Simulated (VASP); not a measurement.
Crystal: BeCdO2.

```
Be Cd O
1.0
     5.04006    0.02246   -0.01744
    -2.50058    4.30507    0.02836
    -0.01966    0.02557    5.67772
Be Cd O
3 3 6
Direct
  0.44216 0.01456 0.83474
  0.58172 0.57780 0.47116
  0.99706 0.41255 0.14575
  0.64536 0.61108 0.97827
  0.36106 0.99270 0.30110
  0.07707 0.35592 0.68422
  0.43003 0.28691 0.68414
  0.13692 0.68851 0.97003
  0.83591 0.53488 0.37863
  0.58890 0.86049 0.64061
  0.27895 0.41591 0.27791
  0.73480 0.15929 0.05550
```

The cell was built by a generator and needn't be a form met in nature.

| Property | Result |
| --- | --- |
| Program | VASP 6.6.1 |
| Task | relaxation of cell and atoms |
| Functional | PBE |
| Potentials or basis | VASP PAW PBE potentials, release 64 (Be, Cd, O) |
| Cutoff | 520 eV |
| k mesh | 4 × 4 × 3 |
| Occupations | gaussian, width 0.05 eV |
| Spin | no spin polarisation |

At the start: pressure 14.2 GPa; volume 10.29 Å³/atom.

Problem. Where does the relaxation end?

Solution. Over 18 steps the energy falls by 214.3 meV/atom and the volume is 10.66 Å³/atom (+3.5 %); space group P3_121 (No. 152, to 0.05 Å).

The path:
```tsv
step	energy change (eV)	largest force (eV/Å)	pressure (GPa)	volume (Å³)
1	0.0000	6.1117	14.21	123.51
2	-1.3379	2.2680	-9.41	140.53
3	-1.8395	1.3346	-3.43	133.13
4	-2.3076	0.7313	-1.94	130.45
5	-2.4179	0.6283	0.02	128.41
6	-2.5117	0.3686	0.29	127.87
7	-2.5216	0.3081	0.51	127.64
8	-2.5504	0.1873	-0.24	128.21
9	-2.5527	0.2584	-0.55	128.43
10	-2.5646	0.1179	0.17	127.85
11	-2.5652	0.1104	0.29	127.70
12	-2.5694	0.0622	-0.09	128.01
13	-2.5696	0.0670	-0.14	128.09
14	-2.5708	0.0393	0.02	127.93
15	-2.5708	0.0501	0.09	127.89
16	-2.5715	0.0344	-0.02	127.95
17	-2.5715	0.0411	-0.07	127.97
18	-2.5719	0.0230	0.06	127.87
```

Final structure:
```
CELL_PARAMETERS angstrom
5.07802 -0.00179 -0.00158
-2.53995 4.40033 -0.00038
-0.00117 -0.00156 5.72373
ATOMIC_POSITIONS crystal
Be 0.44303 0.99246 0.82751
Be 0.57446 0.55736 0.49275
Be 0.00959 0.42818 0.16056
Cd 0.67439 0.65817 0.99177
Cd 0.34456 0.99297 0.32770
Cd 0.00873 0.32722 0.66065
O 0.42841 0.28023 0.70741
O 0.13926 0.70282 0.94504
O 0.87945 0.57148 0.37717
O 0.58824 0.86016 0.61257
O 0.30131 0.41512 0.27595
O 0.71854 0.12443 0.04300
```

Time and hardware: the PBE cell relaxation behind this (12 atoms in its input) needed 14 min (wall time) on one MPI rank of Intel Xeon Platinum 8259CL (Skylake/Cascade Lake). Command: `mpirun -np 1 vasp_std > vasp.out`. The host was shared, so the time is rough.
